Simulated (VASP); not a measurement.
All values below come from PBE GGA, VASP's PBE PAW potentials (set 64) (plane waves; VASP).

A VASP calculation is set up with these files.

### INCAR
```
SYSTEM = HgS
PREC = Accurate
ENCUT = 400
EDIFF = 1E-6
NELM = 100
ALGO = Normal
LREAL = .FALSE.
LASPH = .TRUE.
ISMEAR = -5
GGA = PE
LMAXMIX = 6
LWAVE = .FALSE.
LCHARG = .FALSE.
ISIF = 2
```

### POSCAR
```
HgS
1.0
  0.0000000000   2.9835000000   2.9835000000
  2.9835000000   0.0000000000   2.9835000000
  2.9835000000   2.9835000000   0.0000000000
Hg S
1 1
direct
  0.0000000000   0.0000000000   0.0000000000
  0.2500000000   0.2500000000   0.2500000000
```

KPOINTS:
```
Automatic mesh
0
Gamma
7 7 7
0 0 0
```

POTCAR, in this order: Hg S (PBE.64 set). Program: vasp_std.

The run wrote:

### OSZICAR
```
       N       E                     dE             d eps       ncg     rms          rms(c)
DAV:   1     0.997836910538E+02    0.99784E+02   -0.75196E+03   520   0.997E+02
DAV:   2    -0.773645866695E+00   -0.10056E+03   -0.96655E+02   595   0.265E+02
DAV:   3    -0.496750782031E+01   -0.41939E+01   -0.41762E+01   615   0.557E+01
DAV:   4    -0.499937347568E+01   -0.31866E-01   -0.31860E-01   600   0.501E+00
DAV:   5    -0.499985254125E+01   -0.47907E-03   -0.47908E-03   615   0.604E-01    0.963E+00
DAV:   6    -0.455851355576E+01    0.44134E+00   -0.94027E-01   770   0.149E+01    0.742E+00
DAV:   7    -0.455285605663E+01    0.56575E-02   -0.17821E-01   535   0.346E+00    0.351E+00
DAV:   8    -0.455105018023E+01    0.18059E-02   -0.19822E-02   575   0.206E+00    0.282E-01
DAV:   9    -0.455065850057E+01    0.39168E-03   -0.31913E-03   595   0.946E-01    0.959E-02
DAV:  10    -0.455068498014E+01   -0.26480E-04   -0.28333E-04   555   0.214E-01    0.728E-02
DAV:  11    -0.455068927827E+01   -0.42981E-05   -0.22641E-05   590   0.388E-02    0.778E-02
DAV:  12    -0.455068984611E+01   -0.56784E-06   -0.32836E-07   345   0.480E-03
   1 F= -.45506898E+01 E0= -.45506898E+01  d E =0.000000E+00
```

**OUTCAR**
```
------------------------ aborting loop because EDIFF is reached ----------------------------------------
  FORCE on cell =-STRESS in cart. coord.  units (eV):
  Direction    XX          YY          ZZ          XY          YZ          ZX
  --------------------------------------------------------------------------------------
  Total        0.3305838      0.3305838      0.3305838      0.0000000     -0.0000000      0.0000000
  in kB        9.9720412      9.9720412      9.9720412      0.0000000     -0.0000000      0.0000000
  external PRESSURE =       9.9720412 kB  Pullay stress =       0.0000000 kB
  volume of cell :       53.11
      direct lattice vectors                 reciprocal lattice vectors
     0.000000000  2.983500000  2.983500000    -0.167588403  0.167588403  0.167588403
     2.983500000  0.000000000  2.983500000     0.167588403 -0.167588403  0.167588403
     2.983500000  2.983500000  0.000000000     0.167588403  0.167588403 -0.167588403
  FREE ENERGIE OF THE ION-ELECTRON SYSTEM (eV)
  ---------------------------------------------------
  free  energy   TOTEN  =        -4.5506898461 eV

  energy  without entropy=       -4.5506898461  energy(sigma->0) =       -4.55068985
```
(Selected blocks of OUTCAR.)

For a metal the tetrahedron method with Blöchl corrections gives inexact stress and forces.

The compound is HgS in the zinc blende structure, metacinnabar; cinnabar is the stable form. The cell was not relaxed at this level. The run is one of a series of settings (ISMEAR = -5, SIGMA removed against the base run), some of them coarse on purpose.
